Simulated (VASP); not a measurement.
A band-structure run with vdW-DF-cx and VASP's PBE PAW potentials (set 64), which stopped before it gave any result.

The input files of a VASP run:

### INCAR
```
! general
SYSTEM    =  Bi2Te3
PREC      =  Accurate
ENCUT     =  520   ! plane-wave cut-off (eV)
LREAL     =  .FALSE.   ! projection in real space or not
LASPH     =  .TRUE.   ! aspherical one-centre terms
ICHARG    =  11

! electronic loop
EDIFF     =  1E-7   ! SCF stop (eV)
NELM      =  100
ALGO      =  Normal   ! blocked Davidson
LMAXMIX   =  4   ! l cut-off of mixed one-centre charges

! smearing
ISMEAR    =  0
SIGMA     =  0.05

! functional
GGA       =  CX
LUSE_VDW  =  .TRUE.
AGGAC     =  0.0

! output
LWAVE     =  .FALSE.
LCHARG    =  .FALSE.
LORBIT    =  11   ! lm-projected
```

**POSCAR**
```
Bi2Te3
1.0
 10.2238100002  -2.1951132202  -0.0051982970
 10.2238100002   2.1951132202  -0.0051982970
  9.7544236289   0.0000000000   3.7677643134
Bi Te
2 3
direct
  0.3997031300   0.3997031300   0.3997031300
  0.6002968700   0.6002968700   0.6002968700
  0.0000000000   0.0000000000   0.0000000000
  0.2099023917   0.2099023917   0.2099023917
  0.7900976083   0.7900976083   0.7900976083
```

File KPOINTS:
```
k-points along high-symmetry lines
12
Line-mode
Reciprocal
  0.000000   0.000000   0.000000 ! GAMMA
 -0.500000  -0.500000  -0.500000 ! T

 -0.500000  -0.500000  -0.500000 ! T
 -0.176985  -0.823015  -0.500000 ! H_2

  0.176985  -0.500000  -0.176985 ! H_0
 -0.000000  -0.500000  -0.000000 ! L

 -0.000000  -0.500000  -0.000000 ! L
  0.000000   0.000000   0.000000 ! GAMMA

  0.000000   0.000000   0.000000 ! GAMMA
  0.338492  -0.338492   0.000000 ! S_0

 -0.000000  -0.661508  -0.338492 ! S_2
  0.000000  -0.500000  -0.500000 ! F

  0.000000  -0.500000  -0.500000 ! F
  0.000000   0.000000   0.000000 ! GAMMA
```

POTCAR, in this order: Bi_d Te (PBE.64 set). Program: vasp_std. Read from the step before: CHGCAR, which was incomplete.

Output of the run:

### stdout
```
...
|          J. Phys.: Cond Matt. 22 022201 (2010)                              |
|       J. Klimes, D.R. Bowler, A. Michelides                                 |
|          Phys. Rev. B. 83, 195131 (2011)                                    |
|     and references therein.                                                 |
|                                                                             |
 -----------------------------------------------------------------------------

 Reading from existing POTCAR

 -----------------------------------------------------------------------------
|                                                                             |
|               ----> ADVICE to this user running VASP <----                  |
|                                                                             |
|     You enforced a specific xc type in the INCAR file but a different       |
|     type was found in the POTCAR file.                                      |
|     I HOPE YOU KNOW WHAT YOU ARE DOING!                                     |
|                                                                             |
 -----------------------------------------------------------------------------

 LDA part: xc-table for (Slater+PW92), standard interpolation
 WARNING: stress and forces are not correct
 POSCAR, INCAR and KPOINTS ok, starting setup
 WAVECAR not read
 WARNING: CHGCAR is incomplete

 -----------------------------------------------------------------------------
|                                                                             |
|     EEEEEEE  RRRRRR   RRRRRR   OOOOOOO  RRRRRR      ###     ###     ###     |
|     E        R     R  R     R  O     O  R     R     ###     ###     ###     |
|     E        R     R  R     R  O     O  R     R     ###     ###     ###     |
|     EEEEE    RRRRRR   RRRRRR   O     O  RRRRRR       #       #       #      |
|     E        R   R    R   R    O     O  R   R                               |
|     E        R    R   R    R   O     O  R    R      ###     ###     ###     |
|     EEEEEEE  R     R  R     R  OOOOOOO  R     R     ###     ###     ###     |
|                                                                             |
|     ICHARG>10                                                               |
|                                                                             |
|       ---->  I REFUSE TO CONTINUE WITH THIS SICK JOB ... BYE!!! <----       |
|                                                                             |
 -----------------------------------------------------------------------------
```

VASP stops with an error: ERROR: charge density could not be read from file CHGCAR for ICHARG>10 ----> I REFUSE TO CONTINUE WITH THIS SICK JOB ... BYE!!! <----

The stop comes from the incomplete charge file, not from the functional or the compound. With ICHARG = 11 the density is held fixed, so VASP needs a complete CHGCAR.

The compound is Bi2Te3 in the tetradymite structure. It was relaxed first.
